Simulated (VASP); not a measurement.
# Settings for CH₃Br: molecular dynamics at constant energy

CH₃Br, molecule in box, 5 atoms in the cell. PBE, molecular dynamics; PAW potentials C, Br, H (PBE set). VASP 6.6.1.

Wanted: spread of the conserved energy within 1 meV/atom.

Ensemble: NVE; Starting temperature (K): 600; Hydrogen mass (amu): natural.

POSCAR:
```
H3CBr
1.0
   11.0000000000      0.0000000000      0.0000000000
    0.0000000000     12.0000000000      0.0000000000
    0.0000000000      0.0000000000     11.0000000000
C Br H
1 1 3
Direct
    0.4871500000      0.5199958300      0.5045454500
    0.5878227300      0.4126625000      0.4207636400
    0.5437681800      0.5908375000      0.5284454500
    0.4507863600      0.4801875000      0.5854181800
    0.4145409100      0.5447958300      0.4433727300
```

## Time step (fs)

| Time step (fs) | Spread of the conserved energy (meV/atom) |
|---|---|
| 3 | no result |
| 2 | 8.5 |
| 1.5 | 3.3 |
| 1 | 1.4 |
| 0.75 | 0.8 |
| 0.5 | 0.3 |
| 0.25 (reference) | 0.1 |

Chosen: 0.75, the loosest value from which every tighter one stays within the tolerance.

## All choices together

| Input | Spread of the conserved energy (meV/atom) |
|---|---|
| chosen settings | 0.8 |
| reference settings throughout | 0.1 |

The tolerance is met.

## The input

INCAR:
```
ALGO = Normal
ANDERSEN_PROB = 0.0
EDIFF = 1E-6
ENCUT = 400
GGA = PE
IBRION = 0
ISIF = 0
ISMEAR = 0
ISYM = 0
LASPH = T
LCHARG = F
LREAL = Auto
LWAVE = F
MDALGO = 1
NCORE = 4
NELM = 60
NELMIN = 4
NSW = 53
POTIM = 0.75
PREC = Normal
RANDOM_SEED = 293672 0 0
SIGMA = 0.05
TEBEG = 600
```

KPOINTS:
```
k-points
0
Gamma
  1 1 1
```

Commands:
```
cat potpaw_PBE.64/C/POTCAR potpaw_PBE.64/Br/POTCAR potpaw_PBE.64/H/POTCAR > POTCAR
mpirun -np 4 vasp_gam > vasp.out
```

Limits: 40 fs of 5 atoms are too short for converged averages; so short a run can't show a slow drift of the energy.

The chosen input took VASP 6.6.1 86 s on 4 cores (Intel Xeon 6975P-C (Granite Rapids)), a shared host.

## An input that fails: time step far too long

It ends without the result that was asked for.

Changes against the starting input:
```
- NSW = 80
- POTIM = 0.5
+ NSW = 20
+ POTIM = 5
```
